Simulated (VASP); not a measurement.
Input:

```
CELL_PARAMETERS angstrom
      0.00000     3.07170     3.07170
      3.07170     0.00000     3.07170
      3.07170     3.07170     0.00000
ATOMIC_POSITIONS crystal
  Hg 0.00000 0.00000 0.00000
  Se 0.24186 0.25814 0.24186
```

Method: PBEsol GGA, VASP's PBE PAW potentials (set 64) (plane waves; VASP). Numerical set-up: 480 eV cut-off, 10×10×10 Γ-centred mesh, first-order Methfessel-Paxton smearing of 0.10 eV, potentials Hg Se.

Give the force on each atom (eV/Å).

| atom | Fx | Fy | Fz |
|---|---|---|---|
| Hg1 | 0.000 | -0.164 | 0.000 |
| Se2 | 0.000 | 0.164 | 0.000 |

Give the stress tensor in GPa (positive for a compressed cell).

```
0.10  0.00  0.67
0.00  0.05  0.00
0.67  0.00  0.10
```
The pressure is its mean diagonal, 0.08 GPa.

The compound is HgSe in the zinc blende structure. This cell was strained or had an atom moved on purpose.
